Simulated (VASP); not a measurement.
# CrSBr in VASP: single point with LDA

Aim: the single point of CrSBr with LDA.

All numbers are computed with VASP 6.6.1; they aren't measurements. Logs are shortened: lines on timing, memory, paths and dates and some standing lists are left out, and cuts for length are marked.

## 1. The cell of the first run

The cell holds a slab with vacuum, 12 atoms: a = 5.929 Å, b = 9.511 Å, c = 20.608 Å, α = 90.00°, β = 90.00°, γ = 36.67°.

## 2. Single point, LDA, collinear spin, antiferromagnetic start

Input file INCAR:

```
  ALGO = Normal
  EDIFF = 1E-6
  ENCUT = 520
  ISIF = 2
  ISMEAR = -1
  ISPIN = 2
  KPAR = 4
  LASPH = True
  LCHARG = False
  LMAXMIX = 4
  LORBIT = 11
  LREAL = False
  LWAVE = False
  MAGMOM = 3 -3 3 -3 0 0 0 0 0 0 0 0
  NBANDS = 66
  NELM = 150
  PREC = Accurate
  SIGMA = 0.05
```

Input file KPOINTS:

```
k-points
0
Gamma
  7 7 1
```

Input file POSCAR:

```
CrSBr
1.0
    3.5404560000      4.7554720000      0.0000000000
    0.0000000000      9.5109440000      0.0000000000
    0.0000000000      0.0000000000     20.6079280000
Cr S Br
4 4 4
Direct
    0.5000000000      0.7500000000      0.4506100000
    0.5000000000      0.2500000000      0.4506100000
    0.0000000000      0.2500000000      0.5493900000
    0.0000000000      0.7500000000      0.5493900000
    0.5000000000      0.0000000000      0.4712840000
    0.5000000000      0.5000000000      0.4712840000
    0.0000000000      0.0000000000      0.5287160000
    0.0000000000      0.5000000000      0.5287160000
    0.0000000000      0.0000000000      0.3639380000
    0.0000000000      0.5000000000      0.3639380000
    0.5000000000      0.0000000000      0.6360620000
    0.5000000000      0.5000000000      0.6360620000
```

Potentials or basis: VASP PAW LDA potentials, release 64 (Cr_pv, S, Br).

Launch:

```console
$ cat potpaw_LDA.64/Cr_pv/POTCAR potpaw_LDA.64/S/POTCAR potpaw_LDA.64/Br/POTCAR > POTCAR
$ mpirun -np 4 vasp_std > vasp.out
```

OUTCAR:

```text
EDIFF = 1E-6
   ENCUT = 520
   ISIF = 2
   ISMEAR = -1
   ISPIN = 2
   LASPH = True
   LORBIT = 11
   LREAL = False
   NELM = 150
   PREC = Accurate

 ion  position               nearest neighbor table
   1  0.500  0.750  0.451-   8 2.39   7 2.39   5 2.42   6 2.42  10 2.51   9 2.51
   2  0.500  0.250  0.451-   7 2.39   8 2.39   5 2.42   6 2.42   9 2.51  10 2.51
   3  0.000  0.250  0.549-   5 2.39   6 2.39   8 2.42   7 2.42  11 2.51  12 2.51
   4  0.000  0.750  0.549-   6 2.39   5 2.39   8 2.42   7 2.42  12 2.51  11 2.51
   5  0.500  0.000  0.471-   4 2.39   3 2.39   1 2.42   2 2.42
   6  0.500  0.500  0.471-   3 2.39   4 2.39   1 2.42   2 2.42
   7  0.000  0.000  0.529-   1 2.39   2 2.39   4 2.42   3 2.42
   8  0.000  0.500  0.529-   2 2.39   1 2.39   4 2.42   3 2.42
   9  0.000  0.000  0.364-   1 2.51   2 2.51
  10  0.000  0.500  0.364-   2 2.51   1 2.51
  11  0.500  0.000  0.636-   4 2.51   3 2.51
  12  0.500  0.500  0.636-   3 2.51   4 2.51

  LATTYP: Found a base centered orthorhombic cell.
 ALAT       =     7.0809120000
 B/A-ratio  =     1.3431806524
 C/A-ratio  =     2.9103494013

  Lattice vectors:

 A1 = (   3.5404560000,  -4.7554720000,   0.0000000000)
 A2 = (   3.5404560000,   4.7554720000,   0.0000000000)
 A3 = (   0.0000000000,   0.0000000000,  20.6079280000)

Analysis of symmetry for initial positions (statically):
=====================================================================
 Subroutine PRICEL returns following result:

  LATTYP: Found a simple orthorhombic cell.
 ALAT       =     3.5404560000
 B/A-ratio  =     1.3431806524
 C/A-ratio  =     5.8206988026
[... 12 lines left out ...]
 Subroutine GETGRP returns: Found  8 space group operations
 (whereof  4 operations were pure point group operations)
 out of a pool of  8 trial point group operations.

The static configuration has the point symmetry C_2v.
 The point group associated with its full space group is D_2h.

Analysis of symmetry for dynamics (positions and initial velocities):
=====================================================================
 Subroutine PRICEL returns following result:

  LATTYP: Found a simple orthorhombic cell.
 ALAT       =     3.5404560000
 B/A-ratio  =     1.3431806524
 C/A-ratio  =     5.8206988026
[... 12 lines left out ...]
 Subroutine GETGRP returns: Found  8 space group operations
 (whereof  4 operations were pure point group operations)
 out of a pool of  8 trial point group operations.

The dynamic configuration has the point symmetry C_2v.
 The point group associated with its full space group is D_2h.

Analysis of structural, dynamic, and magnetic symmetry:
=====================================================================
 Subroutine PRICEL returns following result:

  LATTYP: Found a simple orthorhombic cell.
 ALAT       =     3.5404560000
 B/A-ratio  =     1.3431806524
 C/A-ratio  =     5.8206988026
[... 12 lines left out ...]
 Subroutine GETGRP returns: Found  4 space group operations
 (whereof  2 operations were pure point group operations)
 out of a pool of  8 trial point group operations.

The overall configuration has the point symmetry C_2 .
 The point group associated with its full space group is C_2h.

 Subroutine INISYM returns: Found  4 space group operations
 (whereof  2 operations are pure point group operations),
 and found     2 'primitive' translations

----------------------------------------------------------------------------------------

                                     Primitive cell

  volume of cell :     346.9662

  direct lattice vectors                    reciprocal lattice vectors
     3.540456000  0.000000000  0.000000000     0.282449492  0.000000000  0.000000000
     0.000000000  4.755472000  0.000000000     0.000000000  0.210284069  0.000000000
     0.000000000  0.000000000 20.607928000     0.000000000  0.000000000  0.048525014

  length of vectors
     3.540456000  4.755472000 20.607928000     0.282449492  0.210284069  0.048525014

  position of ions in fractional coordinates (direct lattice)
     0.500000000  1.000000000  0.450610000
     0.000000000  0.500000000  0.549390000
     0.500000000  0.500000000  0.471284000
     0.000000000  0.000000000  0.528716000
     0.000000000  0.000000000  0.363938000
     0.500000000  0.500000000  0.636062000
[... 80 lines left out ...]
   EDIFF  = 0.1E-05   stopping-criterion for ELM
   LREAL  =      F    real-space projection
   EDIFFG = 0.1E-04   stopping-criterion for IOM
   NSW    =      0    number of steps for IOM
   IBRION =     -1    ionic relax: 0-MD 1-quasi-New 2-CG
   NFREE  =      0    steps in history (QN), initial steepest desc. (CG)
   ISIF   =      2    stress and relaxation
   ISYM   =      2    0-nonsym 1-usesym 2-fastsym
   POTIM  = 0.5000    time-step for ionic-motion
   TEBEG  =    0.0;   TEEND  =   0.0 temperature during run
   PSTRESS=    0.0 pullay stress
   NELECT =     100.0000    total number of electrons
   NUPDOWN=      -1.0000    fix difference up-down
   EMIN   =  10.00;   EMAX   =-10.00  energy-range for DOS
   EFERMI =   0.00;   METHOD = LEGACY
   ISMEAR =    -1;   SIGMA  =   0.05  broadening in eV -4-tet -1-fermi 0-gaus
   EFERMI_NEDOS =   21; number of points for ismear=-14 and -15
   IALGO  =     38    algorithm
   IMIX   =      4    mixing-type and parameters
     AMIX     =   0.40;   BMIX     =  1.00
     AMIX_MAG =   1.60;   BMIX_MAG =  1.00
  volume/ion in A,a.u.               =      57.83       390.24
  Fermi-wavevector in a.u.,A,eV,Ry     =   0.858293  1.621939 10.022971  0.736668
  Thomas-Fermi vector in A             =   1.975476
   LORBIT       =     11    0 simple, 1 ext, 2 COOP (PROOUT), +10 PAW based schemes
   GGA     = CA    functional components
   LHFCALC =     F    Hartree Fock is set to
   AEXX    =    0.0000 exact exchange contribution
   IVDW    =     0    specifies the selected vdW correction
   LEPSILON=     F    determine dielectric tensor
   LRPA    =     F    only Hartree local field effects (RPA)
 spin polarized calculation
  energy-cutoff  :      520.00
  volume of cell :      693.93
 maximum number of plane-waves:     18733
 NGX is ok and might be reduce to    48
   NGX = 23   NGY = 35   NGZ = 77

 number of electron     100.0000000 magnetization      -0.0000000

 number of electron      99.9999986 magnetization       0.0000000

 number of electron      99.9999986 magnetization      -0.0000000

 Free energy of the ion-electron system (eV)
  ---------------------------------------------------
  ext. energy  EPLUGINS =         0.00000000
  ---------------------------------------------------
  free energy    TOTEN  =       -76.28847220 eV

  energy without entropy =      -76.28830185  energy(sigma->0) =      -76.28838702

 E-fermi :  -2.2184     XC(G=0):  -4.2215

 val. band max:       -2.6517408420   @ k =   0.2857   0.1429   0.0000
 cond. band min:      -1.8451059115   @ k =  -0.4286   0.2857   0.0000
 fundamental gap:      0.8066349305
 Fermi energy:        -2.2183984617

 spin component 1

 k-point     1 :       0.0000    0.0000    0.0000
  band No.  band energies     occupation
      1     -46.1084      1.00000
      2     -46.1028      1.00000
      3     -46.0914      1.00000
      4     -46.0891      1.00000
      5     -46.0485      1.00000
      6     -46.0445      1.00000
[... 1549 lines left out ...]
     61       0.2959      0.00000
     62       0.3864      0.00000

 [... further k-points ...]

 spin component 2

 k-point     1 :       0.0000    0.0000    0.0000
  band No.  band energies     occupation
      1     -46.1084      1.00000
      2     -46.1028      1.00000
      3     -46.0914      1.00000
      4     -46.0891      1.00000
      5     -46.0485      1.00000
      6     -46.0445      1.00000
[... 1549 lines left out ...]
     61       0.2959      0.00000
     62       0.3864      0.00000

 [... further k-points ...]

 [bands above 62 left out]

------------------------ aborting loop because EDIFF is reached ----------------------------------------

  FORCE on cell =-STRESS in cart. coord.  units (eV):
  Direction    XX          YY          ZZ          XY          YZ          ZX
  --------------------------------------------------------------------------------------
  -------------------------------------------------------------------------------------
  Total      -12.2071170     -9.3125409     -7.8129742     -0.5572804      0.0000000      0.0000000
  in kB      -28.1842535    -21.5011467    -18.0388904     -1.2866700      0.0000000      0.0000000
  external PRESSURE =     -22.5747635 kB  Pullay stress =       0.0000000 kB

 VOLUME and BASIS-vectors are now :
 -----------------------------------------------------------------------------
  energy-cutoff  :      520.00
  volume of cell :      693.93
      direct lattice vectors                 reciprocal lattice vectors
     3.540456000  4.755472000  0.000000000     0.282449492  0.000000000  0.000000000
     0.000000000  9.510944000  0.000000000    -0.141224746  0.105142034  0.000000000
     0.000000000  0.000000000 20.607928000     0.000000000  0.000000000  0.048525014

 POSITION                                       TOTAL-FORCE (eV/Angst)
 -----------------------------------------------------------------------------------
      1.77023      9.51094      9.28614         0.000000      0.000000      0.083151
      1.77023      4.75547      9.28614         0.000000      0.000000      0.083151
      0.00000      2.37774     11.32179         0.000000      0.000000     -0.083151
      0.00000      7.13321     11.32179         0.000000      0.000000     -0.083151
      1.77023      2.37774      9.71219         0.000000      0.000000      0.207569
      1.77023      7.13321      9.71219         0.000000      0.000000      0.207569
      0.00000      0.00000     10.89574         0.000000      0.000000     -0.207569
      0.00000      4.75547     10.89574         0.000000      0.000000     -0.207569
      0.00000      0.00000      7.50001        -0.000000     -0.000000      0.616767
      0.00000      4.75547      7.50001        -0.000000      0.000000      0.616767
      1.77023      2.37774     13.10792         0.000000      0.000000     -0.616767
      1.77023      7.13321     13.10792         0.000000      0.000000     -0.616767
 -----------------------------------------------------------------------------------
    total drift:                                0.000000      0.000000     -0.000000

  FREE ENERGIE OF THE ION-ELECTRON SYSTEM (eV)
  ---------------------------------------------------
  free  energy   TOTEN  =       -76.2884721959 eV

  energy  without entropy=      -76.2883018530  energy(sigma->0) =      -76.28838702

 total charge

# of ion       s       p       d       tot
------------------------------------------
    1        0.277   6.262   4.088  10.627
    2        0.277   6.262   4.088  10.627
    3        0.277   6.262   4.088  10.627
    4        0.277   6.262   4.088  10.627
    5        1.330   2.379   0.000   3.710
    6        1.330   2.379   0.000   3.710
    7        1.330   2.379   0.000   3.710
    8        1.330   2.379   0.000   3.710
    9        1.614   3.215   0.022   4.851
   10        1.614   3.215   0.022   4.851
   11        1.614   3.215   0.022   4.851
   12        1.614   3.215   0.022   4.851
--------------------------------------------------
tot         12.884  47.427  16.437  76.748

 magnetization (x)

# of ion       s       p       d       tot
------------------------------------------
    1        0.016   0.018   2.691   2.725
    2       -0.016  -0.018  -2.691  -2.725
    3        0.016   0.018   2.691   2.725
    4       -0.016  -0.018  -2.691  -2.725
    5        0.000   0.000   0.000   0.000
    6        0.000   0.000   0.000   0.000
    7        0.000   0.000   0.000   0.000
    8        0.000   0.000   0.000   0.000
    9        0.000   0.000   0.000   0.000
   10        0.000   0.000   0.000   0.000
   11        0.000   0.000   0.000   0.000
   12        0.000   0.000   0.000   0.000
--------------------------------------------------
tot          0.000   0.000  -0.000  -0.000
```

Wall time 26 min (4 MPI ranks of Intel Xeon 6975P-C (Granite Rapids), shared host); peak memory 1.9 GiB.

What came out:

- Free energy: -76.2885 eV
- Largest force: 0.617 eV/Å
- Band gap on the k mesh: 0.81 eV
- Net moment: 0.00 μB per cell
- Site moments: Cr +2.73, -2.73 (each value once); S +0.00; Br +0.00 μB
- Valence electrons inside the program's atomic spheres: Cr 10.63; S 3.71; Br 4.85

Forces in eV/Å, atoms in the order of the input:
```
Cr   0.000  0.000  0.083
Cr   0.000  0.000  0.083
Cr   0.000  0.000 -0.083
Cr   0.000  0.000 -0.083
S    0.000  0.000  0.208
S    0.000  0.000  0.208
S    0.000  0.000 -0.208
S    0.000  0.000 -0.208
Br   0.000  0.000  0.617
Br   0.000  0.000  0.617
Br   0.000  0.000 -0.617
Br   0.000  0.000 -0.617
```

Caveat: there is no dipole correction, which matters where the two faces differ.
